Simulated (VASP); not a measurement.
Computed with optB88-vdW, VASP's PBE PAW potentials (set 64) (plane waves; VASP 6.6.1).

VASP ran on this input.

File KPOINTS:
```
kpoints
0
gamma
  5 5 3
0 0 0
```

INCAR:
```
! general
SYSTEM    =  PbI2
PREC      =  Accurate
ENCUT     =  480
LREAL     =  .FALSE.
LASPH     =  .TRUE.

! electronic loop
EDIFF     =  1E-6
NELM      =  100
ALGO      =  Normal
LMAXMIX   =  4

! smearing
ISMEAR    =  0
SIGMA     =  0.05

! functional
GGA       =  BO
LUSE_VDW  =  .TRUE.
AGGAC     =  0.0
PARAM1    =  0.1833333333
PARAM2    =  0.22

! ions
IBRION    =  2
NSW       =  60
ISIF      =  3
EDIFFG    =  -0.02

! output
LWAVE     =  .FALSE.
LCHARG    =  .FALSE.
```

File POSCAR:
```
PbI2
1
    4.5998302362     0.0000000000    -0.0000000000
   -2.2999151180     3.9835700005    -0.0000000000
    0.0000000000    -0.0000000000     7.0520748869
Pb I
1 2
Direct
  0.0000000000   1.0000000000   0.0000000000
  0.3333330000   0.6666670000   0.2689324419
  0.6666670000   0.3333330000   0.7310675581
```

POTCAR, in this order: Pb_d I (PBE.64 set). Program: vasp_std.

The run wrote:

**OUTCAR**
```
 ion  position               nearest neighbor table
   1  0.000  0.000  0.000-   2 3.26   3 3.26   3 3.26   2 3.26   3 3.26   2 3.26
   2  0.333  0.667  0.269-   1 3.26   1 3.26   1 3.26
   3  0.667  0.333  0.731-   1 3.26   1 3.26   1 3.26
  LATTYP: Found a hexagonal cell.
 ALAT       =     4.5998302362
 C/A-ratio  =     1.5331163379
 Subroutine PRICEL returns:
 Original cell was already a primitive cell.
 Subroutine GETGRP returns: Found 12 space group operations
The static configuration has the point symmetry D_3d.
The dynamic configuration has the point symmetry D_3d.
 Subroutine INISYM returns: Found 12 space group operations
 Subroutine IBZKPT returns following result:
 Found     12 irreducible k-points:

 Following reciprocal coordinates:
            Coordinates               Weight
  0.000000  0.000000  0.000000      1.000000
  0.200000  0.000000  0.000000      6.000000
  0.400000  0.000000  0.000000      6.000000
  0.200000  0.200000  0.000000      6.000000
  0.400000  0.200000  0.000000      6.000000
  0.000000  0.000000  0.333333      2.000000
  0.200000  0.000000  0.333333      6.000000
...
```

### OSZICAR
```
       N       E                     dE             d eps       ncg     rms          rms(c)
DAV:   1     0.236741526926E+03    0.23674E+03   -0.11413E+04   432   0.129E+03
DAV:   2     0.209033574263E+02   -0.21584E+03   -0.21077E+03   518   0.320E+02
DAV:   3    -0.985344008404E+00   -0.21889E+02   -0.21736E+02   558   0.110E+02
DAV:   4    -0.173086598562E+01   -0.74552E+00   -0.74431E+00   566   0.249E+01
DAV:   5    -0.174551128517E+01   -0.14645E-01   -0.14644E-01   548   0.303E+00    0.319E+00
DAV:   6    -0.151126001301E+01    0.23425E+00   -0.63304E-01   538   0.515E+00    0.211E+00
DAV:   7    -0.150674193025E+01    0.45181E-02   -0.19517E-01   532   0.216E+00    0.106E+00
DAV:   8    -0.150983826466E+01   -0.30963E-02   -0.22698E-02   450   0.142E+00    0.210E-01
DAV:   9    -0.150990478619E+01   -0.66522E-04   -0.41897E-03   468   0.471E-01    0.854E-02
DAV:  10    -0.151006721989E+01   -0.16243E-03   -0.47807E-04   446   0.178E-01    0.339E-02
DAV:  11    -0.151009401289E+01   -0.26793E-04   -0.55000E-05   460   0.527E-02    0.127E-02
DAV:  12    -0.151009432326E+01   -0.31037E-06   -0.13128E-05   518   0.212E-02    0.443E-03
DAV:  13    -0.151009427672E+01    0.46540E-07   -0.82416E-07   254   0.561E-03
   1 F= -.15100943E+01 E0= -.15100943E+01  d E =-.151009E+01
```

OUTCAR:
```
------------------------ aborting loop because EDIFF is reached ----------------------------------------
  FORCE on cell =-STRESS in cart. coord.  units (eV):
  Direction    XX          YY          ZZ          XY          YZ          ZX
  --------------------------------------------------------------------------------------
  Total       -0.0164406     -0.0164406     -0.0058113     -0.0000000      0.0000000      0.0000000
  in kB       -0.2038437     -0.2038437     -0.0720528     -0.0000000      0.0000000      0.0000000
  external PRESSURE =      -0.1599134 kB  Pullay stress =       0.0000000 kB
  volume of cell :      129.22
      direct lattice vectors                 reciprocal lattice vectors
     4.599830236  0.000000000  0.000000000     0.217399328  0.125515555  0.000000000
    -2.299915118  3.983570000  0.000000000     0.000000000  0.251031110  0.000000000
     0.000000000  0.000000000  7.052074887     0.000000000  0.000000000  0.141802238
  FREE ENERGIE OF THE ION-ELECTRON SYSTEM (eV)
  ---------------------------------------------------
  free  energy   TOTEN  =        -1.5100942767 eV

  energy  without entropy=       -1.5100942767  energy(sigma->0) =       -1.51009428

 reached required accuracy - stopping structural energy minimisation
```
(Selected blocks of OUTCAR.)

**OUTCAR**
```
 val. band max:        2.1104511115   @ k =   0.0000   0.0000   0.3333

 cond. band min:       4.4786407903   @ k =   0.0000   0.0000   0.3333


 Fermi energy:         2.3203999806

 k-point     1 :       0.0000    0.0000    0.0000
  band No.  band energies     occupation
      1     -13.9366      2.00000
      2     -13.9366      2.00000
      3     -13.9205      2.00000
      4     -13.9160      2.00000
      5     -13.9160      2.00000
      6      -9.8339      2.00000
      7      -9.1560      2.00000
      8      -4.7794      2.00000
      9       1.0509      2.00000
     10       1.3298      2.00000
     11       1.3298      2.00000
     12       1.3936      2.00000
     13       1.3936      2.00000
     14       1.5717      2.00000
     15       4.6928      0.00000
     16       5.4985      0.00000
     17       5.4985      0.00000
     18       8.5397      0.00000

 k-point     2 :       0.2000    0.0000    0.0000
  band No.  band energies     occupation
      1     -13.9469      2.00000
      2     -13.9325      2.00000
      3     -13.9196      2.00000
      4     -13.9159      2.00000
      5     -13.9145      2.00000
      6      -9.6735      2.00000
      7      -9.0926      2.00000
      8      -4.8787      2.00000
      9      -0.0137      2.00000
     10       0.5784      2.00000
     11       0.8055      2.00000
     12       1.5933      2.00000
     13       1.6445      2.00000
     14       2.0034      2.00000
     15       4.9795      0.00000
     16       5.5457      0.00000
     17       5.6735      0.00000
     18       8.4111      0.00000

 k-point     3 :       0.4000    0.0000    0.0000
  band No.  band energies     occupation
      1     -13.9653      2.00000
      2     -13.9294      2.00000
      3     -13.9232      2.00000
      4     -13.9088      2.00000
      5     -13.9086      2.00000
      6      -9.3313      2.00000
      7      -9.0361      2.00000
      8      -5.1396      2.00000
      9      -0.4720      2.00000
...
```

Unless said otherwise, spin-orbit coupling is left out, though it shifts the bands of the heavy elements here.

The compound is PbI2 in the 1T layered structure. It was relaxed first. The start is the result of an earlier pass.
